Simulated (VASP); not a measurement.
# Ru18Au in VASP: further runs

Ru18Au is run at these levels: PBE; tasks: single point.

Program: VASP 6.6.1. These are calculated values, not measurements. Logs are shortened: lines on timing, memory, paths and dates and some standing lists are left out, and cuts for length are marked.

## Step 1: The cell of the first run

The cell holds a slab with vacuum, 19 atoms: a = 5.400 Å, b = 8.100 Å, c = 16.277 Å, α = 90.00°, β = 90.00°, γ = 60.00°.

## Step 2: Single point, PBE

INCAR reads:

```
ALGO = Normal
EDIFF = 1E-6
ENCUT = 520
GGA = PE
ISIF = 2
ISMEAR = -1
LASPH = T
LCHARG = T
LELF = T
LREAL = Auto
LVHAR = T
LWAVE = F
NBANDS = 146
NELM = 100
PREC = Accurate
SIGMA = 0.1
```

KPOINTS reads:

```
k-points
0
Gamma
  2 2 1
```

POSCAR reads:

```
Ru18Au
1.0
    5.4000000000      0.0000000000      0.0000000000
    4.0500000000      7.0148060000      0.0000000000
    0.0000000000      0.0000000000     16.2768000000
Ru Au
18 1
Direct
    0.0000000000      0.0000000000      0.0614371375
    0.5000000000      0.0000000000      0.0614371375
   -0.0000033501      0.3333378001      0.0614371375
    0.4999966499      0.3333378001      0.0614371375
    0.0000039916      0.6666613446      0.0614371375
    0.5000039916      0.6666613446      0.0614371375
   -0.1342488813      0.2187515948      0.1910940725
    0.3517736259      0.2192647951      0.1905902880
   -0.1614944927      0.5471284594      0.1838813526
    0.3405141422      0.5508206499      0.1859886464
   -0.1761230061      0.8929541316      0.1876474491
    0.3148158886      0.8837022720      0.1927098693
   -0.0051551816      0.0088241927      0.3183180969
    0.4927059292     -0.0271140784      0.3242037747
    0.0200325484      0.3379566021      0.3197372948
    0.4995837186      0.3330241777      0.3134891379
   -0.0125505063      0.6544870949      0.3126658803
    0.5230583423      0.6585641855      0.3129730660
    0.5945866204      0.7346746296      0.4623267473
```

Potentials or basis: VASP PAW PBE potentials, release 64 (Ru_pv, Au).

On the command line:

```bash
cat potpaw_PBE.64/Ru_pv/POTCAR potpaw_PBE.64/Au/POTCAR > POTCAR
mpirun -np 1 vasp_std > vasp.out
```

OUTCAR:

```text
EDIFF = 1E-6
   ENCUT = 520
   GGA = PE
   ISIF = 2
   ISMEAR = -1
   LASPH = T
   LREAL = Auto
   NELM = 100
   PREC = Accurate

 ion  position               nearest neighbor table
   1  0.000  0.000  0.061-  11 2.59  12 2.60   7 2.61   2 2.70   2 2.70   3 2.70   4 2.70   5 2.70
                             6 2.70
   2  0.500  0.000  0.061-  11 2.55   8 2.61   1 2.70   1 2.70   4 2.70   3 2.70   6 2.70   5 2.70
                            12 2.72
   3  1.000  0.333  0.061-   9 2.49   7 2.55   8 2.67   6 2.70   5 2.70   4 2.70   4 2.70   1 2.70
                             2 2.70
   4  0.500  0.333  0.061-  10 2.54   8 2.58   5 2.70   6 2.70   3 2.70   3 2.70   2 2.70   1 2.70
                             7 2.72
   5  0.000  0.667  0.061-   9 2.55  10 2.58  11 2.60   4 2.70   3 2.70   6 2.70   6 2.70   1 2.70
                             2 2.70
   6  0.500  0.667  0.061-   9 2.55  10 2.56  12 2.63   3 2.70   4 2.70   5 2.70   5 2.70   2 2.70
                             1 2.70
   7  0.866  0.219  0.191-  13 2.55   3 2.55  12 2.58   9 2.59  15 2.61   1 2.61   8 2.63  16 2.63
                             4 2.72  11 2.76  10 2.77   8 2.77
   8  0.352  0.219  0.191-  16 2.49   4 2.58  11 2.60   2 2.61  15 2.61   7 2.63  10 2.66   3 2.67
                             9 2.72   7 2.77  14 2.79  12 2.82
   9  0.839  0.547  0.184-   3 2.49   6 2.55  17 2.55   5 2.55  18 2.57   7 2.59  15 2.66  10 2.67
[... 4 lines left out ...]
                             7 2.76   9 2.76  10 2.78  12 2.79
  12  0.315  0.884  0.193-  18 2.52  13 2.54   7 2.58  14 2.59   1 2.60  11 2.62   6 2.63  10 2.63
                             2 2.72   9 2.78  11 2.79   8 2.82
  13  0.995  0.009  0.318-  12 2.54   7 2.55  14 2.56  16 2.65  11 2.67  15 2.74  18 2.85  14 2.87
                            17 2.89
  14  0.493  0.973  0.324-  18 2.47  13 2.56  12 2.59  17 2.63  11 2.72  15 2.78   8 2.79  19 2.83
                            13 2.87  16 2.94
  15  0.020  0.338  0.320-  17 2.48  16 2.57   7 2.61   8 2.61  18 2.64   9 2.66  13 2.74  14 2.78
                            16 2.83
  16  0.500  0.333  0.313-   8 2.49  15 2.57  10 2.58   7 2.63  13 2.65  17 2.69  18 2.70  15 2.83
                            14 2.94
  17  0.987  0.654  0.313-  15 2.48  18 2.49   9 2.55  14 2.63  11 2.64  10 2.64  16 2.69  13 2.89
                            18 2.91  19 3.08
  18  0.523  0.659  0.313-  14 2.47  17 2.49  12 2.52   9 2.57  19 2.58  10 2.62  15 2.64  16 2.70
                            13 2.85  17 2.91
  19  0.595  0.735  0.462-  18 2.58  14 2.83  17 3.08

  LATTYP: Found a simple monoclinic cell.
 ALAT       =     5.4000000000
 B/A-ratio  =     3.0142222222
 C/A-ratio  =     1.3228756972
 COS(beta)  =    -0.1889822305

  Lattice vectors:

 A1 = (   5.4000000000,   0.0000000000,   0.0000000000)
 A2 = (   0.0000000000,   0.0000000000, -16.2768000000)
 A3 = (  -1.3500000000,   7.0148060000,   0.0000000000)

Analysis of symmetry for initial positions (statically):
=====================================================================
 Subroutine PRICEL returns:
 Original cell was already a primitive cell.

 Routine SETGRP: Setting up the symmetry group for a
 simple monoclinic supercell.

 Subroutine GETGRP returns: Found  1 space group operations
 (whereof  1 operations were pure point group operations)
 out of a pool of  4 trial point group operations.

The static configuration has the point symmetry C_1 .

Analysis of symmetry for dynamics (positions and initial velocities):
=====================================================================
 Subroutine PRICEL returns:
 Original cell was already a primitive cell.

 Routine SETGRP: Setting up the symmetry group for a
 simple monoclinic supercell.

 Subroutine GETGRP returns: Found  1 space group operations
 (whereof  1 operations were pure point group operations)
 out of a pool of  4 trial point group operations.

The dynamic configuration has the point symmetry C_1 .

 Subroutine INISYM returns: Found  1 space group operations
 (whereof  1 operations are pure point group operations),
 and found     1 'primitive' translations

----------------------------------------------------------------------------------------

                                     Primitive cell

  volume of cell :     616.5644

  direct lattice vectors                    reciprocal lattice vectors
     5.400000000  0.000000000  0.000000000     0.185185185 -0.106916713  0.000000000
     4.050000000  7.014806000  0.000000000     0.000000000  0.142555617  0.000000000
     0.000000000  0.000000000 16.276800000     0.000000000  0.000000000  0.061437138

[... 47 lines left out ...]

 KPOINTS: k-points

Automatic generation of k-mesh.
 Grid dimensions read from file:
 generate k-points for:    2    2    1

 Generating k-lattice:

  Cartesian coordinates                     Fractional coordinates (reciprocal lattice)
     0.092592593 -0.053458357  0.000000000     0.500000000  0.000000000  0.000000000
     0.000000000  0.071277809  0.000000000     0.000000000  0.500000000  0.000000000
     0.000000000  0.000000000  0.061437138     0.000000000  0.000000000  1.000000000

  Length of vectors
     0.106916716  0.071277809  0.061437138

  Shift w.r.t. Gamma in fractional coordinates (k-lattice)
     0.000000000  0.000000000  0.000000000

 Subroutine IBZKPT returns following result:
 ===========================================

 Found      4 irreducible k-points:

 Following reciprocal coordinates:
            Coordinates               Weight
  0.000000  0.000000  0.000000      1.000000
  0.500000 -0.000000  0.000000      1.000000
  0.000000  0.500000  0.000000      1.000000
  0.500000  0.500000  0.000000      1.000000
   k-points           NKPTS =      4   k-points in BZ     NKDIM =      4   number of bands    NBANDS=    146
   number of dos      NEDOS =    301   number of ions     NIONS =     19
   total plane-waves  NPLWV = 302400
   dimension x,y,z NGX =    40 NGY =   60 NGZ =  126
   dimension x,y,z NGXF=    80 NGYF=  120 NGZF=  252
   ions per type =              18   1
   NGX,Y,Z   is equivalent  to a cutoff of  12.31, 12.31, 12.87 a.u.
   NGXF,Y,Z  is equivalent  to a cutoff of  24.63, 24.63, 25.74 a.u.
 SYSTEM =  unknown system
   PREC   = accura    normal or accurate (medium, high low for compatibility)
   ISTART =      0    job   : 0-new  1-cont  2-samecut
   ICHARG =      2    charge: 1-file 2-atom 10-const
   ISPIN  =      1    spin polarized calculation?
   LNONCOLLINEAR =      F non collinear calculations
   LSORBIT =      F    spin-orbit coupling
   LASPH  =      T    aspherical Exc in radial PAW
   ENCUT  =  520.0 eV  38.22 Ry    6.18 a.u.  10.04 15.06 30.26*2*pi/ulx,y,z
   NELM   =    100;   NELMIN=  2; NELMDL= -5     # of ELM steps
   EDIFF  = 0.1E-05   stopping-criterion for ELM
   LREAL  =      T    real-space projection
   EDIFFG = 0.1E-04   stopping-criterion for IOM
   NSW    =      0    number of steps for IOM
   IBRION =     -1    ionic relax: 0-MD 1-quasi-New 2-CG
   NFREE  =      0    steps in history (QN), initial steepest desc. (CG)
   ISIF   =      2    stress and relaxation
   ISYM   =      2    0-nonsym 1-usesym 2-fastsym
   POTIM  = 0.5000    time-step for ionic-motion
   TEBEG  =    0.0;   TEEND  =   0.0 temperature during run
   PSTRESS=    0.0 pullay stress
   NELECT =     263.0000    total number of electrons
   NUPDOWN=      -1.0000    fix difference up-down
   EMIN   =  10.00;   EMAX   =-10.00  energy-range for DOS
   EFERMI =   0.00;   METHOD = LEGACY
   ISMEAR =    -1;   SIGMA  =   0.10  broadening in eV -4-tet -1-fermi 0-gaus
   EFERMI_NEDOS =   21; number of points for ismear=-14 and -15
   IALGO  =     38    algorithm
   IMIX   =      4    mixing-type and parameters
     AMIX     =   0.40;   BMIX     =  1.00
     AMIX_MAG =   1.60;   BMIX_MAG =  1.00
  volume/ion in A,a.u.               =      32.45       218.99
  Fermi-wavevector in a.u.,A,eV,Ry     =   1.232350  2.328803 20.662971  1.518686
  Thomas-Fermi vector in A             =   2.367123
   LORBIT       =      0    0 simple, 1 ext, 2 COOP (PROOUT), +10 PAW based schemes
   GGA     = PE    functional components
   LHFCALC =     F    Hartree Fock is set to
   AEXX    =    0.0000 exact exchange contribution
   IVDW    =     0    specifies the selected vdW correction
   LEPSILON=     F    determine dielectric tensor
   LRPA    =     F    only Hartree local field effects (RPA)
 non-spin polarized calculation
  energy-cutoff  :      520.00
  volume of cell :      616.56
 maximum number of plane-waves:     16644
   NGX = 21   NGY = 31   NGZ = 61

 number of electron     262.9999960 magnetization

 Free energy of the ion-electron system (eV)
  ---------------------------------------------------
  ext. energy  EPLUGINS =         0.00000000
  ---------------------------------------------------
  free energy    TOTEN  =      -157.03568709 eV

  energy without entropy =     -156.43255451  energy(sigma->0) =     -156.73412080

 E-fermi :   2.7106     XC(G=0):  -7.2256

 val. band max:        2.6957684790   @ k =   0.0000   0.5000   0.0000
 cond. band min:       2.7221175933   @ k =   0.5000   0.5000   0.0000
 fundamental gap:      0.0263491143
 Fermi energy:         2.7105890132

 k-point     1 :       0.0000    0.0000    0.0000
  band No.  band energies     occupation
      1     -41.1222      2.00000
      2     -41.1039      2.00000
      3     -41.0456      2.00000
      4     -41.0007      2.00000
      5     -40.9669      2.00000
      6     -40.9446      2.00000
[... 573 lines left out ...]
    142       3.2567      0.00846
    143       3.3062      0.00517
 [bands above 143 left out]

------------------------ aborting loop because EDIFF is reached ----------------------------------------

  FORCE on cell =-STRESS in cart. coord.  units (eV):
  Direction    XX          YY          ZZ          XY          YZ          ZX
  --------------------------------------------------------------------------------------
  -------------------------------------------------------------------------------------
  Total       -4.1455443      1.7422651      0.9363211      3.9792568      2.6421845      1.5134343
  in kB      -10.7724301      4.5273740      2.4330831     10.3403228      6.8658653      3.9327442
  external PRESSURE =      -1.2706577 kB  Pullay stress =       0.0000000 kB

 VOLUME and BASIS-vectors are now :
 -----------------------------------------------------------------------------
  energy-cutoff  :      520.00
  volume of cell :      616.56
      direct lattice vectors                 reciprocal lattice vectors
     5.400000000  0.000000000  0.000000000     0.185185185 -0.106916713  0.000000000
     4.050000000  7.014806000  0.000000000     0.000000000  0.142555617  0.000000000
     0.000000000  0.000000000 16.276800000     0.000000000  0.000000000  0.061437138

 POSITION                                       TOTAL-FORCE (eV/Angst)
 -----------------------------------------------------------------------------------
      0.00000      0.00000      1.00000        -0.105229     -0.127343      0.062353
      2.70000      0.00000      1.00000        -0.074331     -0.165207      0.270835
      6.75000      2.33830      1.00000         0.307101     -0.273075     -0.627319
      4.05000      2.33830      1.00000         0.429120     -0.299838     -0.070822
      2.70000      4.67650      1.00000         0.014828      0.123734     -0.204786
      5.40000      4.67650      1.00000        -0.069523      0.166844     -0.450030
[... 11 lines left out ...]
      5.49170      4.61970      5.09420        -1.715696     -0.937061      0.080047
      6.18620      5.15360      7.52520         0.329762      0.168758     -0.306358
 -----------------------------------------------------------------------------------
    total drift:                               -0.005360      0.004522      0.015190

  FREE ENERGIE OF THE ION-ELECTRON SYSTEM (eV)
  ---------------------------------------------------
  free  energy   TOTEN  =      -157.0356870881 eV

  energy  without entropy=     -156.4325545063  energy(sigma->0) =     -156.73412080
```

It took 25 min on 1 thread of AMD EPYC 7R43 (Zen 3), shared host; peak memory 0.69 GiB.

What came out:

```
Free energy            : -157.0357 eV
Largest force          : 2.715 eV/Å
Band gap on the k mesh : zero (an odd number of electrons rules out a gap without spin polarisation)
```

Forces in eV/Å, atoms in the order of the input:
```
Ru  -0.105 -0.127  0.062
Ru  -0.074 -0.165  0.271
Ru   0.307 -0.273 -0.627
Ru   0.429 -0.300 -0.071
Ru   0.015  0.124 -0.205
Ru  -0.070  0.167 -0.450
Ru  -1.923  0.050 -0.187
Ru  -1.163 -0.519  0.054
Ru   0.471  0.585  0.882
Ru  -0.446  0.087  0.571
Ru   0.019 -0.462  0.508
Ru   1.713  0.408 -0.867
Ru  -0.556 -0.835  0.293
Ru   1.027  2.382 -0.801
Ru  -0.419 -1.282 -0.602
Ru   0.673 -0.207  0.927
Ru   1.487  1.136  0.468
Ru  -1.716 -0.937  0.080
Au   0.330  0.169 -0.306
```

Levels at points of the mesh, in eV from the Fermi level:
```
           k point  band 130  band 131  band 132  band 133  band 134  band 135
(0.00, 0.00, 0.00)      0.24      0.27      0.29      0.40      0.44      0.49
(0.50, 0.00, 0.00)     -0.33     -0.27     -0.22     -0.19     -0.16      0.15
(0.00, 0.50, 0.00)     -0.05     -0.01      0.20      0.35      0.39      0.43
(0.50, 0.50, 0.00)     -0.45     -0.40     -0.32     -0.22     -0.08      0.01
```

Caveat: the k points lie up to 0.59 Å⁻¹ apart, too coarse for converged energies and pressures of a metal; the atoms stand as in a frame of molecular dynamics; spin-orbit coupling is left out, which moves the levels of the heavy elements.

## Step 3: Single point, PBE

INCAR reads:

```
PREC = Accurate ; ENCUT = 520
EDIFF = 1E-6 ; ISMEAR = -1
SIGMA = 0.1 ; LREAL = Auto
LASPH = T ; NELM = 100
ALGO = Normal ; ISIF = 2
LWAVE = F ; LCHARG = F
GGA = PE ; NBANDS = 146
```

KPOINTS reads:

```
Automatic mesh
0
Gamma
  2 2 1
```

POSCAR reads:

```
Ru18Au
1.0
    5.4000000000      0.0000000000      0.0000000000
    4.0500000000      7.0148060000      0.0000000000
    0.0000000000      0.0000000000     16.2768000000
Ru Au
18 1
Direct
    0.0000000000      0.0000000000      0.0614371000
    0.5000000000      0.0000000000      0.0614371000
    0.0000000000      0.3333333000      0.0614371000
    0.5000000000      0.3333333000      0.0614371000
    0.0000000000      0.6666667000      0.0614371000
    0.5000000000      0.6666667000      0.0614371000
   -0.1682558298      0.2228011367      0.1883818595
    0.3337517295      0.2226080527      0.1886049276
   -0.1656282252      0.5544733258      0.1895818582
    0.3335594784      0.5549148959      0.1893596703
   -0.1679320625      0.8896241052      0.1885583443
    0.3338575759      0.8880988783      0.1885769527
    0.0006325136      0.0010085046      0.3157096887
    0.4961227552      0.0015302100      0.3159486742
   -0.0007286398      0.3339366254      0.3163236104
    0.4994697342      0.3337790676      0.3158292225
    0.0000767746      0.6657954744      0.3165650808
    0.5010487801      0.6656346166      0.3165786529
    0.3308094740      0.8906237830      0.4528156074
```

Potentials or basis: VASP PAW PBE potentials, release 64 (Ru_pv, Au).

On the command line:

```bash
cat potpaw_PBE.64/Ru_pv/POTCAR potpaw_PBE.64/Au/POTCAR > POTCAR
mpirun -np 1 vasp_std > vasp.out
```

Run time: 37 min. Hardware: 1 thread of AMD EPYC 7R13, shared host; peak memory 0.72 GiB.

The run converged. Its results:

```
Free energy            : -158.3186 eV
Largest force          : 0.123 eV/Å
Band gap on the k mesh : zero (an odd number of electrons rules out a gap without spin polarisation)
```

Forces on the atoms (eV/Å):
```
Ru   0.105 -0.001  0.064
Ru  -0.102 -0.009 -0.011
Ru   0.042 -0.027 -0.019
Ru  -0.034  0.031 -0.014
Ru  -0.018 -0.013 -0.043
Ru   0.011  0.044 -0.061
Ru  -0.008 -0.002 -0.008
Ru  -0.007  0.007  0.015
Ru   0.008  0.005  0.012
Ru  -0.016 -0.010  0.007
Ru   0.000 -0.001  0.002
Ru   0.000 -0.008  0.004
Ru   0.025  0.015  0.022
Ru   0.002 -0.012 -0.004
Ru   0.000  0.026  0.026
Ru  -0.007 -0.028  0.012
Ru   0.000  0.018  0.001
Ru   0.000 -0.034 -0.002
Au  -0.001 -0.001 -0.002
```

Levels at points of the mesh, in eV from the Fermi level:
```csv
k point,band 128,band 129,band 130,band 131,band 132,band 133,band 134,band 135,band 136,band 137
"(0.00, 0.00, 0.00)",0.18,0.25,0.27,0.29,0.38,0.43,0.45,0.53,0.54,0.56
"(0.50, 0.00, 0.00)",-0.55,-0.48,-0.32,-0.29,-0.20,-0.19,-0.17,0.25,0.32,0.33
"(0.00, 0.50, 0.00)",-0.44,-0.10,-0.07,-0.06,0.27,0.29,0.45,0.49,0.50,0.53
"(0.50, 0.50, 0.00)",-0.61,-0.47,-0.44,-0.42,-0.39,-0.34,-0.16,-0.01,0.03,0.12
```

Caveat: the k points lie up to 0.59 Å⁻¹ apart, too coarse for converged energies and pressures of a metal; spin-orbit coupling is left out, which moves the levels of the heavy elements.
